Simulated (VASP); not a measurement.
Input:

```xyz
2
Lattice="3.8427 0.0000 0.0000 -1.9214 3.3279 0.0000 0.0000 0.0000 6.3121" Properties=species:S:1:pos:R:3 pbc="T T T"
Eu     0.0000     2.2186     1.5780
Eu     1.9214     1.1093     4.7341
```

Computed with PBEsol GGA, VASP's PBE PAW potentials (set 64) (plane waves; VASP). Settings: 400 eV cut-off, 12×12×7 Γ-centred mesh, tetrahedra with Blöchl corrections, potentials Eu_2.

The 4f electrons are frozen in the core of the lanthanide potential, so the occupied 4f levels below the Fermi level and their magnetism are missing. Only 12 bands were computed, 6 of them 5p semicore bands, so the upper part of the empty states is incomplete and the curve ends where the computed bands end, not at a real gap.

Question: Tabulate the total density of states (states/eV per cell) against energy (eV; zero at the valence-band maximum or, without a gap, the Fermi level).

Answer: 
```
E (eV) | DOS (states/eV)
    -9.96 |  0.00
    -9.76 |  0.00
    -9.57 |  0.00
    -9.48 |  0.00
    -9.29 |  0.00
    -9.10 |  0.00
    -8.91 |  0.00
    -8.81 |  0.00
    -8.62 |  0.00
    -8.43 |  0.00
    -8.24 |  0.00
    -8.05 |  0.00
    -7.96 |  0.00
    -7.77 |  0.00
    -7.58 |  0.00
    -7.38 |  0.00
    -7.20 |  0.00
    -7.10 |  0.00
    -6.91 |  0.00
    -6.72 |  0.00
    -6.53 |  0.00
    -6.43 |  0.00
    -6.24 |  0.00
    -6.05 |  0.00
    -5.86 |  0.00
    -5.67 |  0.00
    -5.58 |  0.00
    -5.39 |  0.00
    -5.20 |  0.00
    -5.00 |  0.00
    -4.82 |  0.00
    -4.72 |  0.00
    -4.53 |  0.00
    -4.34 |  0.00
    -4.15 |  0.00
    -4.05 |  0.00
    -3.86 |  0.06
    -3.67 | # 0.14
    -3.48 | # 0.21
    -3.29 | # 0.25
    -3.20 | ## 0.28
    -3.01 | ## 0.33
    -2.82 | ## 0.41
    -2.63 | ## 0.44
    -2.44 | ### 0.46
    -2.34 | ### 0.50
    -2.15 | ### 0.61
    -1.96 | #### 0.70
    -1.77 | ##### 0.82
    -1.67 | ##### 0.89
    -1.48 | ###### 1.10
    -1.29 | ######## 1.53
    -1.10 | ############ 2.08
    -0.91 | ########### 1.97
    -0.82 | ########## 1.89
    -0.63 | ########### 1.91
    -0.44 | ############ 2.25
    -0.25 | ############ 2.12
    -0.06 | ############### 2.64
     0.04 | ########### 1.92
     0.23 | ############# 2.27
     0.42 | ################# 2.99
     0.61 | ############################## 5.40
     0.70 | ############################ 5.02
     0.90 | ##################### 3.80
     1.09 | ########## 1.82
     1.28 | ######## 1.50
     1.47 | ########### 2.07
     1.56 | ################ 2.82
     1.75 | ############################## 5.39
     1.94 | ############################## 5.42
     2.13 | ################### 3.37
     2.32 | ########### 1.95
     2.42 | ####### 1.29
     2.61 | #### 0.75
     2.80 | # 0.19
     2.99 |  0.02
     3.08 |  0.00
     3.27 |  0.00
     3.47 |  0.00
```
Within 2 eV below the Fermi level the largest weight inside VASP's projection spheres is Eu d, then Eu s.

The structure was generated: Eu was put into the hcp type (P6_3/mmc), which need not be its known phase. It was relaxed first, which changed the volume by -18 %.
